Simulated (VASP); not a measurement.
Relaxed, unreconstructed slabs of Nb (bcc). Computed with PBEsol GGA, VASP's PBE PAW potentials (set 64) (plane waves; VASP).

Slab and bulk use different k-meshes, so the surface energy is good to a few per cent at best.

Problem. Order the faces (100) [6 atoms], (111) [10 atoms], (110) [4 atoms] by surface energy, lowest first.

Solution. (110) [4 atoms] (2.31 J/m²), (100) [6 atoms] (2.59 J/m²), (111) [10 atoms] (2.69 J/m²). (110) is the lowest, but (100) and (111) differ by only about the error of a few per cent, so their order is uncertain.

Problem. And what are their work functions?

Solution. (100) [6 atoms] 3.67 eV, (111) [10 atoms] 3.88 eV, (110) [4 atoms] 4.59 eV.

Runs of the series that failed, ran out of time, didn't relax or are held back are left out, and each face is given by its thickest slab.

The cell is a thin slab with vacuum, built from Nb (bcc).
